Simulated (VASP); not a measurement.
Input:

```
CELL_PARAMETERS angstrom
      3.48418     0.00000     0.00000
      0.00000     3.48418     0.00000
      0.00000     0.00000     3.48418
ATOMIC_POSITIONS crystal
  Fe 0.00000 0.00000 0.00000
  Ni 0.00000 0.50000 0.50000
  Ni 0.50000 0.00000 0.50000
  Ni 0.50000 0.50000 0.00000
```
Starting moments (μB, in the order of the record's atoms Fe Ni Ni Ni): 2.8 0.6 0.6 0.6.

All values below come from PBEsol GGA, VASP's PBE PAW potentials (set 64) (plane waves; VASP 6.6.1). Numerical set-up: 480 eV cut-off, 12×12×12 Γ-centred mesh, first-order Methfessel-Paxton smearing of 0.10 eV, potentials Fe Ni.

Stress in GPa, positive for a compressed cell; the cube axes lie along x, y and z, and the ions stay on their sites.

```tsv
strain	σxx	σyy	σzz
none	0.79	0.79	0.79
εxx = +0.5 %, εyy = +0.5 %	-1.66	-1.66	-1.02
εxx = -1.0 %, εyy = -1.0 %	6.11	6.11	4.67
εxx = +1.5 %, εyy = +1.5 %	-6.15	-6.15	-4.33
εxx = -1.5 %, εyy = -1.5 %	8.99	8.99	6.71
εxx = +2.0 %, εyy = +2.0 %	-8.23	-8.23	-5.86
εxx = -2.0 %, εyy = -2.0 %	12.02	12.02	8.81
```

Q: Fit C11 and C12 to these rows, and predict the stress for εxx = -3.0 %, εyy = -3.0 %.

A: Least squares on Δσ_i = −C11 ε_i − C12 (ε_j + ε_k) over all components shown gives C11 = 323 GPa and C12 = 184 GPa, and so σxx, σyy, σzz = 16.01, 16.01, 11.85 GPa. The run gave 18.65, 18.65, 13.38 GPa; the difference holds the non-linear terms and numerical noise.

Left out are shears, moved atoms, failed runs and, from the fit, strains over 2.5 %.

The compound is Ni3Fe in the L1_2 structure. The spin order is the one that the start imposed; others were not tried in this run.
